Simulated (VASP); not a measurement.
# Band edges against the vacuum: CdTe(110), part 2 of 3

Aim: ionisation energy and electron affinity of CdTe(110), from a slab and a bulk run lined up through core potentials.

VASP 6.6.1; PBEsol; plane waves and PAW (Cd, Te).

So far, gap on the k-mesh (eV): step 3 (band edges of the bulk) 0.659.

## (4) Relaxing the slab

System of this step: CdTe(110). The cell holds 18 atoms: 9 Cd and 9 Te. Its edges and angles: a = 4.582 Å, b = 6.480 Å, c = 34.328 Å, α = 90.0°, β = 90.0°, γ = 90.0°. It derives from CdTe. 9 layers, cut at this functional's lattice. Vacuum lies along c.

All atoms relax at the fixed cell.

File INCAR:

```
SYSTEM = CdTe
PREC = Normal
ENCUT = 320
EDIFF = 1E-05
NELM = 120
ISMEAR = 0
SIGMA = 0.03
LREAL = Auto
ALGO = Fast
GGA = PS
NBANDS = 100
LORBIT = 11
LWAVE = .FALSE.
LCHARG = .FALSE.
KPAR = 2
NCORE = 2
LASPH = .TRUE.
IBRION = 2
NSW = 60
ISIF = 2
EDIFFG = -0.03
POTIM = 0.4
MAXMIX = 40
IDIPOL = 3
LDIPOL = .TRUE.
DIPOL = 0.5 0.5 0.5
```

File POSCAR:

```
CdTe
1.0
    4.5820519421      0.0000000000      0.0000000000
    0.0000000000      6.4800000000      0.0000000000
    0.0000000000      0.0000000000     34.3282077684
Cd Te
9 9
Direct
    0.0000000000      0.0000000000      0.2330445000
    0.5000000000      0.5000000000      0.2997833700
    0.0000000000      0.0000000000      0.3665222500
    0.5000000000      0.5000000000      0.4332611200
    0.0000000000      0.0000000000      0.5000000000
    0.5000000000      0.5000000000      0.5667388800
    0.0000000000      0.0000000000      0.6334777500
    0.5000000000      0.5000000000      0.7002166300
    0.0000000000      0.0000000000      0.7669555000
    0.0000000000      0.7500000000      0.2997833700
    0.5000000000      0.2500000000      0.2330445000
    0.0000000000      0.7500000000      0.4332611200
    0.5000000000      0.2500000000      0.3665222500
    0.0000000000      0.7500000000      0.5667388800
    0.5000000000      0.2500000000      0.5000000000
    0.0000000000      0.7500000000      0.7002166300
    0.5000000000      0.2500000000      0.6334777500
    0.5000000000      0.2500000000      0.7669555000
```

File KPOINTS:

```
Automatic mesh
0
Gamma
5 4 1
0 0 0
```

Potentials, in the order of the species: Cd and Te (PBE family, release 64).

Started as:

```bash
$ mpirun -np 4 vasp_std
```

What it wrote:

```text
[banner, memory and clock lines left out]
running    4 mpi-ranks, on    1 nodes
 distrk:  each k-point on    2 cores,    2 groups
 distr:  one band on    2 cores,    1 groups

 POSCAR found type information on POSCAR CdTe
 POSCAR found :  2 types and      18 ions
 [... a notice as in an earlier step ...]

 LDA part: xc-table for (Slater+PW92), standard interpolation
 POSCAR, INCAR and KPOINTS ok, starting setup
 FFT: planning ... GRIDC
 FFT: planning ... GRID_SOFT
 FFT: planning ... GRID
 WAVECAR not read
 entering main loop
       N       E                     dE             d eps       ncg     rms          rms(c)
DAV:   1     0.925713190406E+03    0.92571E+03   -0.51583E+04  1832   0.899E+02
DAV:   2     0.187794063110E+02   -0.90693E+03   -0.87903E+03  2088   0.257E+02
DAV:   3    -0.483189307311E+02   -0.67098E+02   -0.66490E+02  2044   0.696E+01
DAV:   4    -0.503130042901E+02   -0.19941E+01   -0.19893E+01  2192   0.108E+01
DAV:   5    -0.503662011410E+02   -0.53197E-01   -0.53175E-01  2192   0.190E+00    0.164E+01
RMM:   6    -0.477651823814E+02    0.26010E+01   -0.57959E+00  1800   0.698E+00    0.131E+01
RMM:   7    -0.475275422564E+02    0.23764E+00   -0.26494E+00  1800   0.298E+00    0.349E+00
RMM:   8    -0.475025415142E+02    0.25001E-01   -0.16918E-01  1805   0.131E+00    0.109E+00
RMM:   9    -0.474990883921E+02    0.34531E-02   -0.39698E-02  1800   0.458E-01    0.503E-01
RMM:  10    -0.475010416945E+02   -0.19533E-02   -0.76956E-03  1872   0.216E-01    0.136E-01
RMM:  11    -0.475019425575E+02   -0.90086E-03   -0.15700E-03  1841   0.924E-02    0.847E-02
RMM:  12    -0.475022099253E+02   -0.26737E-03   -0.49816E-04  1760   0.544E-02    0.504E-02
RMM:  13    -0.475023528981E+02   -0.14297E-03   -0.12022E-04  1451   0.248E-02    0.422E-02
RMM:  14    -0.475025632794E+02   -0.21038E-03   -0.93955E-05  1360   0.203E-02    0.213E-02
RMM:  15    -0.475025460021E+02    0.17277E-04   -0.13490E-05  1117   0.105E-02    0.408E-03
RMM:  16    -0.475026110315E+02   -0.65029E-04   -0.13185E-05  1119   0.647E-03    0.566E-03
RMM:  17    -0.475026317686E+02   -0.20737E-04   -0.21265E-06   936   0.384E-03    0.146E-03
RMM:  18    -0.475026502936E+02   -0.18525E-04   -0.23806E-06   753   0.277E-03    0.115E-03
RMM:  19    -0.475026543739E+02   -0.40803E-05   -0.42332E-07   488   0.173E-03
   1 F= -.47502654E+02 E0= -.47502654E+02  d E =-.475027E+02
 curvature:   0.00 expect dE= 0.000E+00 dE for cont linesearch  0.000E+00
 trial: gam= 0.00000 g(F)=  0.140E+00 g(S)=  0.000E+00 ort = 0.000E+00 (trialstep = 0.100E+01)
 search vector abs. value=  0.140E+00
 bond charge predicted
       N       E                     dE             d eps       ncg     rms          rms(c)
DAV:   1    -0.476066072971E+02   -0.10396E+00   -0.34357E+01  1936   0.150E+01    0.833E-01
RMM:   2    -0.476271520121E+02   -0.20545E-01   -0.22162E-01  1800   0.142E+00    0.513E-01
RMM:   3    -0.476283997981E+02   -0.12478E-02   -0.33102E-02  1800   0.575E-01    0.238E-01
RMM:   4    -0.476283617898E+02    0.38008E-04   -0.62986E-03  1810   0.241E-01    0.151E-01
RMM:   5    -0.476286928394E+02   -0.33105E-03   -0.19290E-03  1826   0.129E-01    0.515E-02
RMM:   6    -0.476287458507E+02   -0.53011E-04   -0.54110E-04  1818   0.539E-02    0.301E-02
RMM:   7    -0.476287277372E+02    0.18113E-04   -0.12479E-04  1629   0.280E-02    0.211E-02
RMM:   8    -0.476287873761E+02   -0.59639E-04   -0.24113E-05  1189   0.132E-02    0.581E-03
RMM:   9    -0.476288014607E+02   -0.14085E-04   -0.82152E-06  1097   0.776E-03    0.702E-03
RMM:  10    -0.476288176318E+02   -0.16171E-04   -0.19235E-06  1066   0.457E-03    0.177E-03
RMM:  11    -0.476288279484E+02   -0.10317E-04   -0.56827E-07   577   0.215E-03    0.175E-03
RMM:  12    -0.476288381118E+02   -0.10163E-04   -0.18700E-07   416   0.184E-03    0.153E-03
RMM:  13    -0.476288408190E+02   -0.27071E-05   -0.54773E-08   357   0.180E-03
   2 F= -.47628841E+02 E0= -.47628841E+02  d E =-.126186E+00
[... from here on, the cycles between the ionic steps are left out ...]
   3 F= -.47873779E+02 E0= -.47873779E+02  d E =-.371124E+00
   4 F= -.47875483E+02 E0= -.47875483E+02  d E =-.372828E+00
   5 F= -.47942629E+02 E0= -.47942629E+02  d E =-.439975E+00
   6 F= -.48100839E+02 E0= -.48100839E+02  d E =-.158210E+00
   7 F= -.48312043E+02 E0= -.48312043E+02  d E =-.369414E+00
   8 F= -.48360992E+02 E0= -.48360992E+02  d E =-.489487E-01
   9 F= -.48362312E+02 E0= -.48362312E+02  d E =-.502687E-01
  10 F= -.48371105E+02 E0= -.48371105E+02  d E =-.879364E-02
  11 F= -.48374884E+02 E0= -.48374884E+02  d E =-.125720E-01
  12 F= -.48380751E+02 E0= -.48380751E+02  d E =-.586759E-02
  13 F= -.48382615E+02 E0= -.48382615E+02  d E =-.773171E-02
  14 F= -.48382796E+02 E0= -.48382796E+02  d E =-.791223E-02
  15 F= -.48385195E+02 E0= -.48385195E+02  d E =-.239907E-02
  16 F= -.48385179E+02 E0= -.48385179E+02  d E =-.238342E-02
 curvature:  -4.18 expect dE=-0.163E-02 dE for cont linesearch -0.451E-05
 trial: gam= 0.27178 g(F)=  0.389E-03 g(S)=  0.000E+00 ort =-0.502E-04 (trialstep = 0.400E+01)
 search vector abs. value=  0.534E-03
 bond charge predicted
       N       E                     dE             d eps       ncg     rms          rms(c)
DAV:   1    -0.483847318372E+02    0.45305E-03   -0.27912E+00  1832   0.486E+00    0.223E-01
RMM:   2    -0.483863196625E+02   -0.15878E-02   -0.12059E-02  1800   0.373E-01    0.303E-01
RMM:   3    -0.483864981594E+02   -0.17850E-03   -0.20191E-03  1800   0.149E-01    0.272E-01
RMM:   4    -0.483864642553E+02    0.33904E-04   -0.37689E-04  1848   0.632E-02    0.226E-01
RMM:   5    -0.483863393448E+02    0.12491E-03   -0.19149E-04  1781   0.429E-02    0.169E-01
RMM:   6    -0.483862954258E+02    0.43919E-04   -0.33885E-05  1221   0.187E-02    0.155E-01
RMM:   7    -0.483862216343E+02    0.73791E-04   -0.32539E-05  1266   0.166E-02    0.125E-01
RMM:   8    -0.483861990488E+02    0.22586E-04   -0.10078E-05  1068   0.989E-03    0.112E-01
RMM:   9    -0.483861947740E+02    0.42748E-05   -0.80729E-06  1058   0.865E-03
  17 F= -.48386195E+02 E0= -.48386195E+02  d E =-.101546E-02
 trial-energy change:   -0.001015  1 .order   -0.000915   -0.001503   -0.000328
 step:   4.6994(harm=  5.1186)  dis= 0.01009  next Energy=   -48.386224 (dE=-0.104E-02)
 reached required accuracy - stopping structural energy minimisation
```

Elapsed: 6.8 min, on 4 MPI ranks of AMD EPYC 9R45, shared host; peak memory 1.2 GiB.

OUTCAR, selected parts (step 4):

```text
  LATTYP: Found a simple orthorhombic cell.
 ALAT       =     4.5820519421
 B/A-ratio  =     1.4142135624
 C/A-ratio  =     7.4918853392

 Subroutine GETGRP returns: Found  4 space group operations
 (whereof  4 operations were pure point group operations)

The static configuration has the point symmetry C_2v.

 Found      9 irreducible k-points:

   k-points           NKPTS =      9   k-points in BZ     NKDIM =      9   number of bands    NBANDS=    100

   dimension x,y,z NGX =    20 NGY =   28 NGZ =  150
   dimension x,y,z NGXF=    40 NGYF=   56 NGZF=  300

   ENCUT  =  320.0 eV  23.52 Ry    4.85 a.u.   6.68  9.45 50.07*2*pi/ulx,y,z

   NELECT =     162.0000    total number of electrons

 dipolmoment           0.000000      0.000000     -0.000000 electrons x Angstroem

 E-fermi :  -0.5989

 k-point     1 :       0.0000    0.0000    0.0000
  band No.  band energies     occupation
    ...
     77      -0.9852      2.00000
     78      -0.9511      2.00000
     79      -0.8749      2.00000
     80      -0.8095      2.00000
     81      -0.7453      2.00000
     82       0.2515      0.00000
     83       0.8817      0.00000
     84       1.3717      0.00000
     85       1.7148      0.00000
     86       1.7799      0.00000
    ...

 k-point     2 :       0.2000    0.0000    0.0000
  band No.  band energies     occupation
    ...
     77      -1.6714      2.00000
     78      -1.4538      2.00000
     79      -1.4425      2.00000
     80      -1.2737      2.00000
     81      -1.0691      2.00000
     82       1.3179      0.00000
     83       1.7126      0.00000
     84       1.9837      0.00000
     85       2.0652      0.00000
     86       2.2242      0.00000
    ...

  Total       -0.6592675     -0.4579297     -0.4560757      0.0000000      0.0000000      0.0000000
  in kB       -1.0363015     -0.7198189     -0.7169046      0.0000000      0.0000000      0.0000000
  external PRESSURE =      -0.8243416 kB  Pullay stress =       0.0000000 kB

  energy-cutoff  :      320.00
  volume of cell :     1019.26
      direct lattice vectors                 reciprocal lattice vectors
     4.582051942  0.000000000  0.000000000     0.218242834  0.000000000  0.000000000
     0.000000000  6.480000000  0.000000000     0.000000000  0.154320988  0.000000000
     0.000000000  0.000000000 34.328207768     0.000000000  0.000000000  0.029130562

 POSITION                                       TOTAL-FORCE (eV/Angst)
 -----------------------------------------------------------------------------------
      0.00000      0.35646      8.51440        -0.000000      0.026408      0.003886
      2.29103      3.09953     10.11552        -0.000000     -0.007479     -0.006597
      0.00000      6.42734     12.57082         0.000000     -0.001653      0.010305
      2.29103      3.20763     14.83279         0.000000     -0.004219      0.006139
      0.00000      6.47112     17.16410        -0.000000     -0.003413     -0.000000
      2.29103      3.20763     19.49542         0.000000     -0.004219     -0.006139
      0.00000      6.42734     21.75739         0.000000     -0.001653     -0.010305
      2.29103      3.09953     24.21269        -0.000000     -0.007479      0.006597
      0.00000      0.35646     25.81381        -0.000000      0.026408     -0.003886
      0.00000      4.74440     10.30167        -0.000000     -0.017684      0.014842
      2.29103      1.66694      7.71920        -0.000000      0.004635     -0.015294
      0.00000      4.83965     14.87344        -0.000000     -0.013517      0.018829
      2.29103      1.58400     12.52302        -0.000000      0.018038     -0.006384
      0.00000      4.83965     19.45477        -0.000000     -0.013517     -0.018829
      2.29103      1.61699     17.16410        -0.000000     -0.005645     -0.000000
      0.00000      4.74440     24.02653         0.000000     -0.017684     -0.014842
      2.29103      1.58400     21.80518        -0.000000      0.018038      0.006384
      2.29103      1.66694     26.60901        -0.000000      0.004635      0.015294
 -----------------------------------------------------------------------------------
    total drift:                               -0.000000      0.088247     -0.000054

  FREE ENERGIE OF THE ION-ELECTRON SYSTEM (eV)
  ---------------------------------------------------
  free  energy   TOTEN  =       -48.3861947740 eV

  energy  without entropy=      -48.3861947740  energy(sigma->0) =      -48.38619477

 vacuum level on the upper side and lower side of the slab         4.009         4.009

 total charge
# of ion       s       p       d       tot
------------------------------------------
    1        0.512   0.281   9.500  10.292
    2        0.473   0.314   9.503  10.289
    3        0.473   0.317   9.502  10.293
    4        0.472   0.313   9.503  10.288
    5        0.474   0.317   9.503  10.294
    6        0.472   0.313   9.503  10.288
    7        0.473   0.317   9.502  10.293
    8        0.473   0.314   9.503  10.289
    9        0.512   0.281   9.500  10.292
   10        1.353   2.044   0.022   3.419
   11        1.370   2.007   0.019   3.397
   12        1.353   2.045   0.021   3.419
   13        1.353   2.038   0.021   3.412
   14        1.353   2.045   0.021   3.419
   15        1.353   2.042   0.021   3.416
   16        1.353   2.044   0.022   3.419
   17        1.353   2.038   0.021   3.412
   18        1.370   2.007   0.019   3.397
--------------------------------------------------
tot         16.547  21.076  85.706 123.329

[... 1 part as in an earlier step ...]

[... 7 further parts left out ...]
```

The run keeps the 4 symmetry operations of its start, so it cannot find a distortion of lower symmetry.

Relaxation path:

```tsv
step	energy less that of the first step (eV)	largest force (eV/Å)
1	0.0000	1.0332
2	-0.1262	0.8863
3	-0.3711	0.5602
4	-0.3728	0.8841
5	-0.4400	0.6761
6	-0.5982	0.5442
7	-0.8094	0.4024
8	-0.8583	0.1206
9	-0.8597	0.1401
10	-0.8685	0.0829
11	-0.8722	0.1214
12	-0.8781	0.0593
13	-0.8800	0.0607
14	-0.8801	0.0728
15	-0.8825	0.0460
16	-0.8825	0.0444
17	-0.8835	0.0267
```

The atoms that moved most (Å):

```tsv
atom	dx	dy	dz	length
Cd9	0.000	0.356	-0.514	0.626
Cd1	0.000	0.356	0.514	0.626
Te18	0.000	0.047	0.281	0.285
Te11	0.000	0.047	-0.281	0.285
Cd2	0.000	-0.140	-0.176	0.225
Cd8	0.000	-0.140	0.176	0.225
Te16	0.000	-0.116	-0.011	0.116
Te10	0.000	-0.116	0.011	0.116
```

The relaxed structure:

```cif
data_structure
_symmetry_space_group_name_H-M 'P 1'
_symmetry_Int_Tables_number 1
_cell_length_a 4.5821
_cell_length_b 6.4800
_cell_length_c 34.3282
_cell_angle_alpha 90.000
_cell_angle_beta 90.000
_cell_angle_gamma 90.000
_cell_volume 1019.26
loop_
_atom_site_label
_atom_site_type_symbol
_atom_site_fract_x
_atom_site_fract_y
_atom_site_fract_z
_atom_site_occupancy
Cd1 Cd 0.00000 0.05501 0.24803 1
Cd2 Cd 0.50000 0.47832 0.29467 1
Cd3 Cd 0.00000 0.99187 0.36620 1
Cd4 Cd 0.50000 0.49500 0.43209 1
Cd5 Cd 0.00000 0.99863 0.50000 1
Cd6 Cd 0.50000 0.49500 0.56791 1
Cd7 Cd 0.00000 0.99187 0.63380 1
Cd8 Cd 0.50000 0.47832 0.70533 1
Cd9 Cd 0.00000 0.05501 0.75197 1
Te10 Te 0.00000 0.73216 0.30009 1
Te11 Te 0.50000 0.25724 0.22486 1
Te12 Te 0.00000 0.74686 0.43327 1
Te13 Te 0.50000 0.24444 0.36480 1
Te14 Te 0.00000 0.74686 0.56673 1
Te15 Te 0.50000 0.24954 0.50000 1
Te16 Te 0.00000 0.73216 0.69991 1
Te17 Te 0.50000 0.24444 0.63520 1
Te18 Te 0.50000 0.25724 0.77514 1
```

Numbers from this step:

| Property | Result |
| --- | --- |
| electronic steps | 174 |
| electrons | 162 |
| free energy (TOTEN) | -48.39 eV |
| Fermi energy | -0.5989 eV |
| dipole moment | 0, 0, 0 e·Å |
| gap on the k-mesh | 0.9968 eV |
| least direct gap on the k-mesh | 0.9968 eV |

The run ended after 17 ionic steps, 0.884 eV below its first step, once the forces on the free atoms met EDIFFG = -0.03.

[end of part 2 of 3]

[Lines on the potential files, build, host, timing and source positions are cut from VASP's logs without a mark.]

[Logs are printed without paths, hosts, clocks, repeated set-up lines and the standing remarks that a program may print on its own settings, such as how far it seeks lower states.]

[Hosts, paths, dates, database ids (printed as entryN), source tags and the programs' standing remarks are cut or masked in the printed files.]

[Runs that stopped without an error message from VASP are left out.]

[In band tables of VASP the shares of atoms and orbitals are scaled to a sum of 1 inside the atoms' spheres.]
